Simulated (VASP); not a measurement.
Write the native input for VASP 6.6.1 that does the following.

```yaml
Task: single point
Functional: PBE
Potentials_or_basis: VASP PAW PBE potentials, release 64 (Al, C, H)
Cutoff: 400 eV
k_mesh: 1 × 1 × 1
Occupations: gaussian, width 0.01 eV
Spin: no spin polarisation
Further_INCAR_settings: ALGO = Normal; EDIFF = 1e-07; NBANDS = 24; ISYM = 0
```

The structure of AlC3H9 lies in POSCAR:

```
AlH9C3                                  
1.0
   15.2819854619      0.0000000000      0.0000000000
    0.0000000000     15.7819854619      0.0000000000
    0.0000000000      0.0000000000     16.2819854619
  Al              C               H             
     1     3     9
Selective dynamics
Direct
     0.5005751793000002    0.5030898572000027    0.5001801658000034   F   F   F
     0.5494805722356698    0.4185978943585602    0.5760254493676656   T   T   T
     0.3963278483586036    0.5686436129765727    0.5310676356639704   T   T   T
     0.5557802140583713    0.5222368272876372    0.3927567250213447   T   T   T
     0.6037434670420690    0.3823209598236220    0.5488269791741276   T   T   T
     0.5746444059573894    0.4489319065485531    0.6323445919410039   T   T   T
     0.4993974413997969    0.3730007858616574    0.5966086009567548   T   T   T
     0.3878203852645996    0.6258101462084393    0.4931510678069243   T   T   T
     0.3364034468449175    0.5303434743505197    0.5235822485854498   T   T   T
     0.3976987671916522    0.5883092241302764    0.5959923920700647   T   T   T
     0.5120573085379548    0.5022226196259332    0.3424006905304213   T   T   T
     0.6178168553633986    0.4876786199131026    0.3852562322421447   T   T   T
     0.5688840622858907    0.5900712898048532    0.3821182955781692   T   T   T
```

The input as run:

INCAR

```
PREC = Accurate
ENCUT = 400
EDIFF = 1E-7
ISMEAR = 0
SIGMA = 0.01
LREAL = False
LASPH = True
NELM = 60
ALGO = Normal
ISIF = 2
LWAVE = False
LCHARG = False
GGA = PE
NBANDS = 24
ISYM = 0
```

KPOINTS

```
regular mesh
0
Gamma
  1 1 1
```

Potentials or basis: VASP PAW PBE potentials, release 64 (Al, C, H).

Command:

```bash
$ cat potpaw_PBE.64/Al/POTCAR potpaw_PBE.64/C/POTCAR potpaw_PBE.64/H/POTCAR > POTCAR
$ mpirun -np 4 vasp_gam > vasp.out
```

It gave:

```
Largest force                   : 0.053 eV/Å
Gap between the frontier levels : 5.06 eV
```

Wall time 43 s on 4 MPI ranks on Intel(R) Xeon(R) 6975P-C (Granite Rapids), with other jobs on the host, peak memory 0.71 GiB a rank.
